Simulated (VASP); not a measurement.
Level of theory: LDA (Ceperley-Alder, Perdew-Zunger), VASP's LDA PAW potentials (set 64) (plane waves; VASP).

A VASP calculation is set up with these files.

### POSCAR
```
GeSe
1
   11.3685900000     0.0000000000     0.0000000000
    0.0000000000     3.8250620000     0.0000000000
    0.0000000000     0.0000000000     4.7110040000
Ge Se
4 4
Direct
  0.1291000000   0.2500000000   0.1190000000
  0.8709000000   0.7500000000   0.8810000000
  0.3709000000   0.7500000000   0.6190000000
  0.6291000000   0.2500000000   0.3810000000
  0.8492800000   0.2500000000   0.5154700000
  0.1507200000   0.7500000000   0.4845300000
  0.6507200000   0.7500000000   0.0154700000
  0.3492800000   0.2500000000   0.9845300000
```

INCAR:
```
! general
SYSTEM  = GeSe
PREC    = Accurate
ENCUT   = 300
LREAL   = .False.   ! projection in real space or not
LASPH   = .True.   ! aspherical one-centre terms

! electronic loop
EDIFF   = 1E-6   ! SCF stop (eV)
NELM    = 100
ALGO    = Normal   ! blocked Davidson
LMAXMIX = 4

! smearing
ISMEAR  = 0   ! Gaussian
SIGMA   = 0.01   ! width (eV)

! ions
ISIF    = 2   ! forces and stress, cell fixed

! output
LWAVE   = .False.
LCHARG  = .False.
```

**KPOINTS**
```
Automatic mesh
0
Gamma
1 3 3
0 0 0
```

POTCAR, in this order: Ge_d Se (LDA.64 set). Program: vasp_std.

The run wrote:

OSZICAR:
```
       N       E                     dE             d eps       ncg     rms          rms(c)
DAV:   1     0.702352743183E+03    0.70235E+03   -0.28560E+04   472   0.237E+03
DAV:   2     0.893707801342E+02   -0.61298E+03   -0.59190E+03   384   0.690E+02
DAV:   3    -0.315532097230E+02   -0.12092E+03   -0.11690E+03   480   0.177E+02
DAV:   4    -0.385578303943E+02   -0.70046E+01   -0.69452E+01   448   0.490E+01
DAV:   5    -0.387437586105E+02   -0.18593E+00   -0.18581E+00   440   0.812E+00    0.684E+00
DAV:   6    -0.382281497691E+02    0.51561E+00   -0.10170E+00   528   0.484E+00    0.423E+00
DAV:   7    -0.381778088090E+02    0.50341E-01   -0.30698E-01   448   0.186E+00    0.124E+00
DAV:   8    -0.381708259911E+02    0.69828E-02   -0.27033E-02   512   0.111E+00    0.228E-01
DAV:   9    -0.381706016153E+02    0.22438E-03   -0.37055E-03   440   0.405E-01    0.850E-02
DAV:  10    -0.381706168584E+02   -0.15243E-04   -0.42396E-04   464   0.874E-02    0.361E-02
DAV:  11    -0.381706173993E+02   -0.54097E-06   -0.59702E-05   512   0.556E-02    0.135E-02
DAV:  12    -0.381706150985E+02    0.23009E-05   -0.12082E-05   416   0.176E-02    0.537E-03
DAV:  13    -0.381706153029E+02   -0.20447E-06   -0.11356E-06   264   0.616E-03
   1 F= -.38170615E+02 E0= -.38170615E+02  d E =-.189564E-17
```

OUTCAR:
```
------------------------ aborting loop because EDIFF is reached ----------------------------------------
  FORCE on cell =-STRESS in cart. coord.  units (eV):
  Direction    XX          YY          ZZ          XY          YZ          ZX
  --------------------------------------------------------------------------------------
  Total       -4.7824798     -2.6781314     -7.1078104      0.0000000      0.0000000      0.0000000
  in kB      -37.4028906    -20.9451707    -55.5888717      0.0000000      0.0000000      0.0000000
  external PRESSURE =     -37.9789777 kB  Pullay stress =       0.0000000 kB
  volume of cell :      204.86
      direct lattice vectors                 reciprocal lattice vectors
    11.368590000  0.000000000  0.000000000     0.087961656  0.000000000  0.000000000
     0.000000000  3.825062000  0.000000000     0.000000000  0.261433671  0.000000000
     0.000000000  0.000000000  4.711004000     0.000000000  0.000000000  0.212268977
  FREE ENERGIE OF THE ION-ELECTRON SYSTEM (eV)
  ---------------------------------------------------
  free  energy   TOTEN  =       -38.1706153029 eV

  energy  without entropy=      -38.1706153029  energy(sigma->0) =      -38.17061530
```
(Selected blocks of OUTCAR.)

At this cut-off the stress carries a Pulay error, which pulls relaxed volumes low.

The structure comes from a computed database's GeSe entry; how it stands against other phases isn't given here. The cell was not relaxed at this level. The k-mesh is coarse (spacing up to 0.55 per Å, 2π included), so the numbers may not be converged in it. The run is one of a series of settings (GGA removed, POTCAR Ge_d Se (LDA.64 set) against the base run), some of them coarse on purpose.
